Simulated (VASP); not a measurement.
All values below come from optB86b-vdW, VASP's PBE PAW potentials (set 64) (plane waves; VASP).

Input for VASP

### POSCAR
```
ZrS2
1
    1.7914370438    -3.1028600001     0.0000000000
    1.7914370438     3.1028600001     0.0000000000
    0.0000000000     0.0000000000     5.7069170462
Zr S
1 2
Direct
  0.0000000000   0.0000000000   1.0000000000
  0.3333330000   0.6666670000   0.2501099565
  0.6666670000   0.3333330000   0.7498900435
```

INCAR:
```
! general
SYSTEM    =  ZrS2
PREC      =  Accurate
ENCUT     =  520
LREAL     =  F   ! projection in real space or not
LASPH     =  T   ! aspherical one-centre terms

! electronic loop
EDIFF     =  1E-7   ! SCF stop (eV)
NELM      =  100   ! most electronic steps
ALGO      =  Normal
LMAXMIX   =  4   ! l cut-off of mixed one-centre charges

! smearing
ISMEAR    =  0   ! Gaussian
SIGMA     =  0.05

! functional
GGA       =  MK
LUSE_VDW  =  T
AGGAC     =  0.0
PARAM1    =  0.1234
PARAM2    =  1.0

! ions
IBRION    =  2   ! conjugate gradients
NSW       =  30   ! most ionic steps
ISIF      =  4
EDIFFG    =  -0.01

! output
LWAVE     =  F
LCHARG    =  F
```

File KPOINTS:
```
Automatic
0
Gamma
 7 7 4
```

POTCAR, in this order: Zr_sv S (PBE.64 set). Program: vasp_std.

The resulting files:

File OUTCAR:
```
 ion  position               nearest neighbor table
   1  0.000  0.000  0.000-   2 2.51   3 2.51   3 2.51   2 2.51   3 2.51   2 2.51
   2  0.333  0.667  0.250-   1 2.51   1 2.51   1 2.51
   3  0.667  0.333  0.750-   1 2.51   1 2.51   1 2.51
  LATTYP: Found a hexagonal cell.
 ALAT       =     3.5828741064
 C/A-ratio  =     1.5928321445
 Subroutine PRICEL returns:
 Original cell was already a primitive cell.
 Subroutine GETGRP returns: Found 12 space group operations
The static configuration has the point symmetry D_3d.
The dynamic configuration has the point symmetry D_3d.
 Subroutine INISYM returns: Found 12 space group operations
 Subroutine IBZKPT returns following result:
 Found     28 irreducible k-points:

 Following reciprocal coordinates:
            Coordinates               Weight
  0.000000  0.000000  0.000000      1.000000
  0.142857 -0.000000  0.000000      6.000000
  0.285714 -0.000000  0.000000      6.000000
  0.428571 -0.000000  0.000000      6.000000
  0.142857  0.142857  0.000000      6.000000
  0.285714  0.142857  0.000000     12.000000
  0.428571  0.142857  0.000000      6.000000
...
```

**OSZICAR**
```
       N       E                     dE             d eps       ncg     rms          rms(c)
DAV:   1     0.183026720543E+03    0.18303E+03   -0.12374E+04   896   0.140E+03
DAV:   2    -0.840559827469E+01   -0.19143E+03   -0.18880E+03  1192   0.319E+02
DAV:   3    -0.177662519586E+02   -0.93607E+01   -0.93491E+01  1568   0.678E+01
DAV:   4    -0.179837006731E+02   -0.21745E+00   -0.21740E+00  1264   0.864E+00
DAV:   5    -0.179893613378E+02   -0.56607E-02   -0.56606E-02  1464   0.112E+00    0.190E+01
DAV:   6    -0.161344267269E+02    0.18549E+01   -0.76076E+00  1056   0.159E+01    0.940E+00
DAV:   7    -0.160750539362E+02    0.59373E-01   -0.68011E-01  1344   0.491E+00    0.408E+00
DAV:   8    -0.160838194087E+02   -0.87655E-02   -0.73896E-02  1240   0.192E+00    0.883E-01
DAV:   9    -0.160837851927E+02    0.34216E-04   -0.10351E-02  1176   0.723E-01    0.424E-01
DAV:  10    -0.160840196350E+02   -0.23444E-03   -0.17910E-03  1240   0.319E-01    0.196E-01
DAV:  11    -0.160839742071E+02    0.45428E-04   -0.17168E-04  1208   0.102E-01    0.488E-02
DAV:  12    -0.160839948641E+02   -0.20657E-04   -0.45664E-05  1088   0.518E-02    0.226E-02
DAV:  13    -0.160839938830E+02    0.98108E-06   -0.28819E-06  1336   0.927E-03    0.112E-02
DAV:  14    -0.160839939017E+02   -0.18630E-07   -0.10557E-06  1272   0.561E-03    0.809E-04
DAV:  15    -0.160839938982E+02    0.34595E-08   -0.68555E-08   760   0.167E-03
   1 F= -.16083994E+02 E0= -.16083994E+02  d E =-.160840E+02
       N       E                     dE             d eps       ncg     rms          rms(c)
DAV:   1    -0.161207306748E+02   -0.36737E-01   -0.37332E+00   896   0.102E+01    0.132E+00
DAV:   2    -0.161273104174E+02   -0.65797E-02   -0.14989E-01  1096   0.243E+00    0.630E-01
DAV:   3    -0.161265567315E+02    0.75369E-03   -0.37133E-03  1376   0.401E-01    0.389E-01
DAV:   4    -0.161263985273E+02    0.15820E-03   -0.18670E-03  1096   0.267E-01    0.598E-02
DAV:   5    -0.161263793894E+02    0.19138E-04   -0.18569E-04  1112   0.892E-02    0.484E-02
DAV:   6    -0.161263759228E+02    0.34666E-05   -0.41696E-05  1112   0.392E-02    0.204E-02
DAV:   7    -0.161263749147E+02    0.10081E-05   -0.72167E-06  1112   0.167E-02    0.794E-03
DAV:   8    -0.161263748812E+02    0.33535E-07   -0.22437E-07  1008   0.323E-03
   2 F= -.16126375E+02 E0= -.16126375E+02  d E =-.423810E-01
       N       E                     dE             d eps       ncg     rms          rms(c)
DAV:   1    -0.161316681170E+02   -0.52932E-02   -0.18045E+00   896   0.709E+00    0.929E-01
DAV:   2    -0.161350957517E+02   -0.34276E-02   -0.73817E-02  1088   0.169E+00    0.421E-01
DAV:   3    -0.161347512688E+02    0.34448E-03   -0.17018E-03  1376   0.274E-01    0.257E-01
DAV:   4    -0.161346643809E+02    0.86888E-04   -0.99339E-04  1088   0.193E-01    0.392E-02
DAV:   5    -0.161346543394E+02    0.10042E-04   -0.10006E-04  1080   0.655E-02    0.321E-02
DAV:   6    -0.161346522054E+02    0.21339E-05   -0.26023E-05  1112   0.301E-02    0.148E-02
DAV:   7    -0.161346516327E+02    0.57271E-06   -0.41015E-06  1104   0.127E-02    0.544E-03
DAV:   8    -0.161346516173E+02    0.15409E-07   -0.90371E-08   640   0.229E-03
   3 F= -.16134652E+02 E0= -.16134652E+02  d E =-.506577E-01
       N       E                     dE             d eps       ncg     rms          rms(c)
DAV:   1    -0.161494981854E+02   -0.14847E-01   -0.69271E-01   896   0.671E+00    0.663E-01
DAV:   2    -0.161397969034E+02    0.97013E-02   -0.44551E-02  1088   0.139E+00    0.352E-01
DAV:   3    -0.161383970864E+02    0.13998E-02   -0.33111E-03  1224   0.406E-01    0.142E-01
DAV:   4    -0.161380095228E+02    0.38756E-03   -0.89353E-04  1216   0.224E-01    0.488E-02
DAV:   5    -0.161379985366E+02    0.10986E-04   -0.10345E-04  1136   0.695E-02    0.202E-02
DAV:   6    -0.161379996212E+02   -0.10847E-05   -0.10394E-05  1160   0.209E-02    0.942E-03
DAV:   7    -0.161380002825E+02   -0.66127E-06   -0.24129E-06  1160   0.104E-02    0.317E-03
DAV:   8    -0.161380003685E+02   -0.85963E-07   -0.10742E-07   664   0.292E-03
   4 F= -.16138000E+02 E0= -.16138000E+02  d E =-.334875E-02
       N       E                     dE             d eps       ncg     rms          rms(c)
DAV:   1    -0.161416954848E+02   -0.36952E-02   -0.19817E-01   896   0.359E+00    0.356E-01
DAV:   2    -0.161389371877E+02    0.27583E-02   -0.12725E-02  1096   0.744E-01    0.189E-01
DAV:   3    -0.161385371206E+02    0.40007E-03   -0.94822E-04  1232   0.215E-01    0.765E-02
DAV:   4    -0.161384261895E+02    0.11093E-03   -0.25801E-04  1208   0.120E-01    0.257E-02
DAV:   5    -0.161384232093E+02    0.29802E-05   -0.29696E-05  1136   0.369E-02    0.108E-02
DAV:   6    -0.161384235145E+02   -0.30517E-06   -0.29770E-06  1168   0.113E-02    0.503E-03
DAV:   7    -0.161384236875E+02   -0.17302E-06   -0.71069E-07  1120   0.560E-03    0.170E-03
DAV:   8    -0.161384237182E+02   -0.30698E-07   -0.31976E-08   552   0.159E-03
   5 F= -.16138424E+02 E0= -.16138424E+02  d E =-.377210E-02
```

File OUTCAR:
```
------------------------ aborting loop because EDIFF is reached ----------------------------------------
  FORCE on cell =-STRESS in cart. coord.  units (eV):
  Direction    XX          YY          ZZ          XY          YZ          ZX
  --------------------------------------------------------------------------------------
  Total        0.9229100      0.9229100      0.9336790      0.0000000     -0.0000000      0.0000000
  in kB       23.3063704     23.3063708     23.5783228      0.0000000     -0.0000000      0.0000000
  external PRESSURE =      23.3970213 kB  Pullay stress =       0.0000000 kB
  volume of cell :       63.44
      direct lattice vectors                 reciprocal lattice vectors
     1.807565176 -3.130794750  0.000000000     0.276615199 -0.159703858 -0.000000000
     1.807565176  3.130794750 -0.000000000     0.276615199  0.159703858  0.000000000
    -0.000000000 -0.000000000  5.605530611    -0.000000000  0.000000000  0.178395244
 POSITION                                       TOTAL-FORCE (eV/Angst)
 -----------------------------------------------------------------------------------
     -0.00000     -0.00000      5.60553        -0.000000      0.000000      0.000000
      1.80757      1.04360      1.46795         0.000000     -0.000000     -0.001566
      1.80757     -1.04360      4.13758        -0.000000      0.000000      0.001566
 -----------------------------------------------------------------------------------
    total drift:                               -0.000000      0.000000      0.000000
  FREE ENERGIE OF THE ION-ELECTRON SYSTEM (eV)
  ---------------------------------------------------
  free  energy   TOTEN  =       -16.1384237182 eV

  energy  without entropy=      -16.1384237182  energy(sigma->0) =      -16.13842372

 reached required accuracy - stopping structural energy minimisation
```
(Selected blocks of OUTCAR.)

**CONTCAR**
```
ZrS2
   1.00000000000000
     1.8075651758463214   -3.1307947497276039    0.0000000000000000
     1.8075651758463214    3.1307947497276039   -0.0000000000000000
    -0.0000000000000000   -0.0000000000000000    5.6055306108325080
  Zr              S
     1     2
Direct
     0.0000000000000000    0.0000000000000000    1.0000000000000000
     0.3333330000000032    0.6666669999999968    0.2618751415262618
     0.6666669999999968    0.3333330000000032    0.7381248584737382
```

**OUTCAR**
```
 val. band max:        5.7011371540   @ k =   0.0000   0.0000   0.0000

 cond. band min:       6.2392801434   @ k =   0.4286  -0.0000   0.5000


 Fermi energy:         5.9558104883

 k-point     1 :       0.0000    0.0000    0.0000
  band No.  band energies     occupation
      1     -43.4975      2.00000
      2     -21.5966      2.00000
      3     -21.4289      2.00000
      4     -21.4289      2.00000
      5      -7.5291      2.00000
      6      -5.7703      2.00000
      7       0.6129      2.00000
      8       2.6058      2.00000
      9       2.6058      2.00000
     10       5.3668      2.00000
     11       5.3668      2.00000
     12       5.7011      2.00000
     13       6.9878      0.00000
     14       6.9878      0.00000
     15       7.6367      0.00000
     16      10.1230      0.00000

 k-point     2 :       0.1429   -0.0000    0.0000
  band No.  band energies     occupation
      1     -43.4932      2.00000
      2     -21.5840      2.00000
      3     -21.4872      2.00000
      4     -21.4414      2.00000
      5      -7.3098      2.00000
      6      -5.8346      2.00000
      7       0.9156      2.00000
      8       2.4516      2.00000
      9       2.7285      2.00000
     10       4.1388      2.00000
     11       4.8379      2.00000
     12       5.4915      2.00000
     13       7.0074      0.00000
     14       7.5638      0.00000
     15       7.8882      0.00000
     16       9.9964      0.00000

 k-point     3 :       0.2857   -0.0000    0.0000
  band No.  band energies     occupation
      1     -43.4833      2.00000
      2     -21.6165      2.00000
      3     -21.5541      2.00000
      4     -21.4693      2.00000
      5      -6.7792      2.00000
      6      -5.9678      2.00000
      7       1.6345      2.00000
      8       2.1432      2.00000
      9       2.6356      2.00000
     10       2.9298      2.00000
     11       4.2455      2.00000
     12       4.5784      2.00000
     13       6.6595      0.00000
...
```

The compound is ZrS2 in the 1T layered structure. This cell is one point of a volume scan, at 0.94 of the reference volume. Symmetry was kept, so distortions that lower it aren't found.
